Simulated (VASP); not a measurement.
# RbBa3 (Fm-3m) in VASP: further runs

Runs on RbBa3. Level: r2SCAN. Tasks: single point.

Everything below comes from runs of VASP 6.6.1. Logs are shortened: lines on timing, memory, paths and dates and some standing lists are left out, and cuts for length are marked.

### Step 1. The cell of the first run

Symmetry: Fm-3m, No. 225, cubic system. Conventional cell: a = 10.498 Å, b = 10.498 Å, c = 10.498 Å, α = 90.00°, β = 90.00°, γ = 90.00°.

### Step 2. Single point, r2SCAN

POSCAR

```
RbBa3
1.0
    0.0000000000      5.2491359014      5.2491359014
    5.2491359014      0.0000000000      5.2491359014
    5.2491359014      5.2491359014      0.0000000000
Rb Ba
1 3
Direct
    0.0000000000      0.0000000000      0.0000000000
    0.5000000000      0.5000000000      0.5000000000
    0.2500000000      0.2500000000      0.2500000000
    0.7500000000      0.7500000000      0.7500000000
```

INCAR.step1

```
SYSTEM = RbBa3
  PREC = Accurate
  ENCUT = 520
  ISMEAR = 1
  SIGMA = 0.1
  LREAL = .FALSE.
  LASPH = .TRUE.
  NELM = 80
  NBANDS = 28
  GGA = PE
  ALGO = Normal
  EDIFF = 1E-4
  LWAVE = .TRUE.
  LCHARG = .FALSE.
```

INCAR.step2

```
SYSTEM = RbBa3
  PREC = Accurate
  ENCUT = 520
  EDIFF = 1E-7
  ISMEAR = 1
  SIGMA = 0.1
  LREAL = .FALSE.
  LASPH = .TRUE.
  NELM = 80
  ALGO = Normal
  ISIF = 2
  LWAVE = .FALSE.
  LCHARG = .FALSE.
  METAGGA = R2SCAN
  LMIXTAU = .TRUE.
  NBANDS = 28
  ISTART = 1
```

KPOINTS

```
regular mesh
0
G
  4 4 4
  0 0 0
```

Potentials or basis: VASP PAW PBE potentials, release 64 (Rb_sv, Ba_sv).

Started as:

```
cat potpaw_PBE.64/Rb_sv/POTCAR potpaw_PBE.64/Ba_sv/POTCAR > POTCAR
cp INCAR.step1 INCAR
mpirun -np 1 vasp_std > vasp.out
cp INCAR.step2 INCAR
mpirun -np 1 vasp_std > vasp.out
```

OUTCAR:

```text
SYSTEM = RbBa3
   PREC = Accurate
   ENCUT = 520
   EDIFF = 1E-7
   ISMEAR = 1
   LREAL = .FALSE.
   LASPH = .TRUE.
   NELM = 80
   ISIF = 2
   METAGGA = R2SCAN
   ISTART = 1

 ion  position               nearest neighbor table
   1  0.000  0.000  0.000-   4 4.55   4 4.55   4 4.55   3 4.55   4 4.55   3 4.55   3 4.55   3 4.55
                             2 5.25   2 5.25   2 5.25   2 5.25   2 5.25   2 5.25
   2  0.500  0.500  0.500-   3 4.55   3 4.55   3 4.55   3 4.55   4 4.55   4 4.55   4 4.55   4 4.55
                             1 5.25   1 5.25   1 5.25   1 5.25   1 5.25   1 5.25
   3  0.250  0.250  0.250-   1 4.55   1 4.55   1 4.55   1 4.55   2 4.55   2 4.55   2 4.55   2 4.55

   4  0.750  0.750  0.750-   2 4.55   2 4.55   2 4.55   1 4.55   2 4.55   1 4.55   1 4.55   1 4.55

  LATTYP: Found a face centered cubic cell.
 ALAT       =    10.4982718028

  Lattice vectors:

 A1 = (   0.0000000000,   5.2491359014,   5.2491359014)
 A2 = (   5.2491359014,   0.0000000000,   5.2491359014)
 A3 = (   5.2491359014,   5.2491359014,   0.0000000000)

Analysis of symmetry for initial positions (statically):
=====================================================================
 Subroutine PRICEL returns:
 Original cell was already a primitive cell.

 Routine SETGRP: Setting up the symmetry group for a
 face centered cubic supercell.

 Subroutine GETGRP returns: Found 48 space group operations
 (whereof 48 operations were pure point group operations)
 out of a pool of 48 trial point group operations.

The static configuration has the point symmetry O_h .

Analysis of symmetry for dynamics (positions and initial velocities):
=====================================================================
 Subroutine PRICEL returns:
 Original cell was already a primitive cell.

 Routine SETGRP: Setting up the symmetry group for a
 face centered cubic supercell.

 Subroutine GETGRP returns: Found 48 space group operations
 (whereof 48 operations were pure point group operations)
 out of a pool of 48 trial point group operations.

The dynamic configuration has the point symmetry O_h .

 Subroutine INISYM returns: Found 48 space group operations
 (whereof 48 operations are pure point group operations),
 and found     1 'primitive' translations

----------------------------------------------------------------------------------------

                                     Primitive cell

  volume of cell :     289.2634

  direct lattice vectors                    reciprocal lattice vectors
     0.000000000  5.249135901  5.249135901    -0.095253773  0.095253773  0.095253773
     5.249135901  0.000000000  5.249135901     0.095253773 -0.095253773  0.095253773
     5.249135901  5.249135901  0.000000000     0.095253773  0.095253773 -0.095253773

  length of vectors
     7.423399182  7.423399182  7.423399182     0.164984375  0.164984375  0.164984375

  position of ions in fractional coordinates (direct lattice)
     0.000000000  0.000000000  0.000000000
     0.500000000  0.500000000  0.500000000
     0.250000000  0.250000000  0.250000000
     0.750000000  0.750000000  0.750000000

  ion indices of the primitive-cell ions
   primitive index   ion index
                 1           1
                 2           2
                 3           3
                 4           4

----------------------------------------------------------------------------------------

 KPOINTS: regular mesh

Automatic generation of k-mesh.
 Grid dimensions read from file:
 generate k-points for:    4    4    4

 Generating k-lattice:

  Cartesian coordinates                     Fractional coordinates (reciprocal lattice)
    -0.023813443  0.023813443  0.023813443     0.250000000  0.000000000  0.000000000
     0.023813443 -0.023813443  0.023813443     0.000000000  0.250000000  0.000000000
     0.023813443  0.023813443 -0.023813443     0.000000000  0.000000000  0.250000000

  Length of vectors
     0.041246094  0.041246094  0.041246094

  Shift w.r.t. Gamma in fractional coordinates (k-lattice)
     0.000000000  0.000000000  0.000000000

 Subroutine IBZKPT returns following result:
 ===========================================

 Found      8 irreducible k-points:

 Following reciprocal coordinates:
            Coordinates               Weight
  0.000000  0.000000  0.000000      1.000000
  0.250000  0.000000  0.000000      8.000000
  0.500000  0.000000  0.000000      4.000000
  0.250000  0.250000  0.000000      6.000000
  0.500000  0.250000  0.000000     24.000000
 -0.250000  0.250000  0.000000     12.000000
  0.500000  0.500000  0.000000      3.000000
 -0.250000  0.500000  0.250000      6.000000
   k-points           NKPTS =      8   k-points in BZ     NKDIM =      8   number of bands    NBANDS=     28
   number of dos      NEDOS =    301   number of ions     NIONS =      4
   total plane-waves  NPLWV = 175616
   dimension x,y,z NGX =    56 NGY =   56 NGZ =   56
   dimension x,y,z NGXF=   112 NGYF=  112 NGZF=  112
   ions per type =               1   3
   NGX,Y,Z   is equivalent  to a cutoff of  12.54, 12.54, 12.54 a.u.
   NGXF,Y,Z  is equivalent  to a cutoff of  25.08, 25.08, 25.08 a.u.
 SYSTEM =  RbBa3
   PREC   = accura    normal or accurate (medium, high low for compatibility)
   ISTART =      1    job   : 0-new  1-cont  2-samecut
   ICHARG =      0    charge: 1-file 2-atom 10-const
   ISPIN  =      1    spin polarized calculation?
   LNONCOLLINEAR =      F non collinear calculations
   LSORBIT =      F    spin-orbit coupling
   LASPH  =      T    aspherical Exc in radial PAW
   ENCUT  =  520.0 eV  38.22 Ry    6.18 a.u.  13.80 13.80 13.80*2*pi/ulx,y,z
   NELM   =     80;   NELMIN=  2; NELMDL=  0     # of ELM steps
   EDIFF  = 0.1E-06   stopping-criterion for ELM
   LREAL  =      F    real-space projection
   EDIFFG = 0.1E-05   stopping-criterion for IOM
   NSW    =      0    number of steps for IOM
   IBRION =     -1    ionic relax: 0-MD 1-quasi-New 2-CG
   NFREE  =      0    steps in history (QN), initial steepest desc. (CG)
   ISIF   =      2    stress and relaxation
   ISYM   =      2    0-nonsym 1-usesym 2-fastsym
   POTIM  = 0.5000    time-step for ionic-motion
   TEBEG  =    0.0;   TEEND  =   0.0 temperature during run
   PSTRESS=    0.0 pullay stress
   NELECT =      39.0000    total number of electrons
   NUPDOWN=      -1.0000    fix difference up-down
   EMIN   =  10.00;   EMAX   =-10.00  energy-range for DOS
   EFERMI =   0.00;   METHOD = LEGACY
   ISMEAR =     1;   SIGMA  =   0.10  broadening in eV -4-tet -1-fermi 0-gaus
   EFERMI_NEDOS =   21; number of points for ismear=-14 and -15
   IALGO  =     38    algorithm
   IMIX   =      4    mixing-type and parameters
     AMIX     =   0.40;   BMIX     =  1.00
     AMIX_MAG =   1.60;   BMIX_MAG =  1.00
  volume/ion in A,a.u.               =      72.32       488.01
  Fermi-wavevector in a.u.,A,eV,Ry     =   0.839457  1.586344  9.587867  0.704688
  Thomas-Fermi vector in A             =   1.953679
   LORBIT       =      0    0 simple, 1 ext, 2 COOP (PROOUT), +10 PAW based schemes
   METAGGA = R2SCAN    functional components
   LHFCALC =     F    Hartree Fock is set to
   AEXX    =    0.0000 exact exchange contribution
   IVDW    =     0    specifies the selected vdW correction
   LEPSILON=     F    determine dielectric tensor
   LRPA    =     F    only Hartree local field effects (RPA)
 non-spin polarized calculation
 Methfessel and Paxton  Order N= 1 SIGMA  =   0.10
  energy-cutoff  :      520.00
  volume of cell :      289.26
 maximum number of plane-waves:      7848
   NGX = 27   NGY = 27   NGZ = 27

 number of electron      39.0000000 magnetization

 Free energy of the ion-electron system (eV)
  ---------------------------------------------------
  ext. energy  EPLUGINS =         0.00000000
  ---------------------------------------------------
  free energy    TOTEN  =       -92.63969411 eV

  energy without entropy =      -92.62996911  energy(sigma->0) =      -92.63645244

 E-fermi :   1.0366     XC(G=0):  -7.1499

 val. band max:        1.0036601541   @ k =   0.2500   0.2500   0.0000
 cond. band min:       1.0581952770   @ k =   0.2500   0.0000   0.0000
 fundamental gap:      0.0545351229
 Fermi energy:         1.0365550195

 k-point     1 :       0.0000    0.0000    0.0000
  band No.  band energies     occupation
      1     -29.3349      2.00000
      2     -29.3281      2.00000
      3     -29.2042      2.00000
      4     -28.0234      2.00000
      5     -14.0791      2.00000
      6     -14.0791      2.00000
[... 20 lines left out ...]
     27       3.5116      0.00000
     28       3.5116      0.00000

 k-point     2 :       0.2500    0.0000    0.0000
  band No.  band energies     occupation
      1     -29.3335      2.00000
      2     -29.3288      2.00000
      3     -29.2049      2.00000
      4     -28.0234      2.00000
      5     -14.1044      2.00000
      6     -14.0993      2.00000
[... 20 lines left out ...]
     27       3.1091      0.00000
     28       3.2290      0.00000

 k-point     3 :       0.5000    0.0000    0.0000
  band No.  band energies     occupation
      1     -29.3310      2.00000
      2     -29.3305      2.00000
      3     -29.2057      2.00000
      4     -28.0235      2.00000
      5     -14.1087      2.00000
      6     -14.1087      2.00000
[... 20 lines left out ...]
     27       2.5689     -0.00000
     28       2.5689     -0.00000

 k-point     4 :       0.2500    0.2500    0.0000
  band No.  band energies     occupation
      1     -29.3331      2.00000
      2     -29.3289      2.00000
      3     -29.2052      2.00000
      4     -28.0234      2.00000
      5     -14.1221      2.00000
      6     -14.1221      2.00000
[... 20 lines left out ...]
     27       3.1880      0.00000
     28       3.5284      0.00000

 k-point     5 :       0.5000    0.2500    0.0000
  band No.  band energies     occupation
      1     -29.3313      2.00000
      2     -29.3299      2.00000
      3     -29.2059      2.00000
      4     -28.0235      2.00000
      5     -14.1295      2.00000
      6     -14.1252      2.00000
[... 20 lines left out ...]
     27       2.6815     -0.00000
     28       3.0077     -0.00000

 k-point     6 :      -0.2500    0.2500    0.0000
  band No.  band energies     occupation
      1     -29.3318      2.00000
      2     -29.3297      2.00000
      3     -29.2057      2.00000
      4     -28.0235      2.00000
      5     -14.1192      2.00000
      6     -14.1116      2.00000
[... 20 lines left out ...]
     27       2.7622     -0.00000
     28       3.1576      0.00000

 k-point     7 :       0.5000    0.5000    0.0000
  band No.  band energies     occupation
      1     -29.3313      2.00000
      2     -29.3297      2.00000
      3     -29.2062      2.00000
      4     -28.0235      2.00000
      5     -14.1441      2.00000
      6     -14.1441      2.00000
[... 20 lines left out ...]
     27       2.9106     -0.00000
     28       2.9106     -0.00000

 k-point     8 :      -0.2500    0.5000    0.2500
  band No.  band energies     occupation
      1     -29.3305      2.00000
      2     -29.3305      2.00000
      3     -29.2062      2.00000
      4     -28.0235      2.00000
      5     -14.1440      2.00000
      6     -14.0980      2.00000
[... 20 lines left out ...]
     27       2.5072     -0.00000
     28       3.1234      0.00000

------------------------ aborting loop because EDIFF is reached ----------------------------------------

  FORCE on cell =-STRESS in cart. coord.  units (eV):
  Direction    XX          YY          ZZ          XY          YZ          ZX
  --------------------------------------------------------------------------------------
  -------------------------------------------------------------------------------------
  Total        0.2062952      0.2062952      0.2062952      0.0000000      0.0000000     -0.0000000
  in kB        1.1426319      1.1426319      1.1426319      0.0000000      0.0000000     -0.0000000
  external PRESSURE =       1.1426319 kB  Pullay stress =       0.0000000 kB

 VOLUME and BASIS-vectors are now :
 -----------------------------------------------------------------------------
  energy-cutoff  :      520.00
  volume of cell :      289.26
      direct lattice vectors                 reciprocal lattice vectors
     0.000000000  5.249135901  5.249135901    -0.095253773  0.095253773  0.095253773
     5.249135901  0.000000000  5.249135901     0.095253773 -0.095253773  0.095253773
     5.249135901  5.249135901  0.000000000     0.095253773  0.095253773 -0.095253773

 POSITION                                       TOTAL-FORCE (eV/Angst)
 -----------------------------------------------------------------------------------
      0.00000      0.00000      0.00000         0.000000      0.000000      0.000000
      5.24914      5.24914      5.24914         0.000000      0.000000      0.000000
      2.62457      2.62457      2.62457        -0.000000     -0.000000     -0.000000
      7.87370      7.87370      7.87370        -0.000000     -0.000000     -0.000000
 -----------------------------------------------------------------------------------
    total drift:                               -0.000000      0.000000      0.000000

  FREE ENERGIE OF THE ION-ELECTRON SYSTEM (eV)
  ---------------------------------------------------
  free  energy   TOTEN  =       -92.6396941069 eV

  energy  without entropy=      -92.6299691137  energy(sigma->0) =      -92.63645244
```

It took 15 min on 1 thread of Intel Xeon 8259CL, shared host; peak memory 0.48 GiB.

Results:

| Quantity | Value |
| --- | --- |
| Free energy | -92.6397 eV |
| Pressure | 0.1 GPa |
| Band gap on the k mesh | zero (an odd number of electrons rules out a gap without spin polarisation) |

Levels at points of the mesh, in eV from the Fermi level:
```tsv
k point	band 15	band 16	band 17	band 18	band 19	band 20	band 21	band 22	band 23	band 24
(0.00, 0.00, 0.00)	-12.63	-12.63	-2.67	-0.15	-0.15	0.48	0.48	0.48	0.73	0.73
(0.50, 0.00, 0.00)	-12.63	-12.63	-1.44	-1.16	0.25	0.25	0.54	0.57	0.57	0.88
(0.50, 0.50, 0.00)	-12.63	-12.63	-1.05	-0.88	-0.58	-0.53	0.81	0.90	0.90	1.00
```

Caveat: the PAW data sets were made with another functional, which shifts forces and pressure a little; spin-orbit coupling is left out, which moves the levels of the heavy elements.

### Step 3. Single point, r2SCAN

This run uses another cell than the first one, of 73.42 Å³/atom.

POSCAR

```
RbBa3
1.0
    0.0000000000      5.2756471385      5.2756471385
    5.2756471385      0.0000000000      5.2756471385
    5.2756471385      5.2756471385      0.0000000000
Rb Ba
1 3
Direct
    0.0000000000      0.0000000000      0.0000000000
    0.5000000000      0.5000000000      0.5000000000
    0.2500000000      0.2500000000      0.2500000000
    0.7500000000      0.7500000000      0.7500000000
```

INCAR.step1

```
SYSTEM = RbBa3
ALGO = Normal ; EDIFF = 1E-4
ENCUT = 520 ; GGA = PE
ISMEAR = 1 ; LASPH = .True.
LCHARG = .False. ; LREAL = .False.
LWAVE = .True. ; NBANDS = 28
NELM = 60 ; PREC = Accurate
SIGMA = 0.1
```

INCAR.step2

```
SYSTEM = RbBa3
ALGO = Normal ; EDIFF = 1E-6
ENCUT = 520 ; ISIF = 2
ISMEAR = 1 ; ISTART = 1
LASPH = .True. ; LCHARG = .True.
LELF = .True. ; LMIXTAU = .True.
LREAL = .False. ; LVHAR = .True.
LWAVE = .False. ; METAGGA = R2SCAN
NBANDS = 28 ; NELM = 60
PREC = Accurate ; SIGMA = 0.1
```

KPOINTS

```
k-points
0
Gamma
  4 4 4
  0 0 0
```

Potentials or basis: VASP PAW PBE potentials, release 64 (Rb_sv, Ba_sv).

Started as:

```
cat potpaw_PBE.64/Rb_sv/POTCAR potpaw_PBE.64/Ba_sv/POTCAR > POTCAR
cp INCAR.step1 INCAR
mpirun -np 1 vasp_std > vasp.out
cp INCAR.step2 INCAR
mpirun -np 1 vasp_std > vasp.out
```

It took 12 min on 1 thread of Intel Xeon 8259CL, shared host; peak memory 0.49 GiB.

The run converged. Its results:

* Free energy: -92.6415 eV
* Pressure: 0.0 GPa
* Band gap on the k mesh: zero (an odd number of electrons rules out a gap without spin polarisation)

Levels at points of the mesh, in eV from the Fermi level:
```
           k point  band 15  band 16  band 17  band 18  band 19  band 20  band 21  band 22  band 23  band 24
(0.00, 0.00, 0.00)   -12.64   -12.64    -2.67    -0.13    -0.13     0.46     0.46     0.46     0.72     0.72
(0.50, 0.00, 0.00)   -12.64   -12.64    -1.46    -1.17     0.25     0.25     0.53     0.56     0.56     0.87
(0.50, 0.50, 0.00)   -12.64   -12.64    -1.06    -0.89    -0.58    -0.53     0.81     0.87     0.87     0.99
```

Caveat: the PAW data sets were made with another functional, which shifts forces and pressure a little; spin-orbit coupling is left out, which moves the levels of the heavy elements.
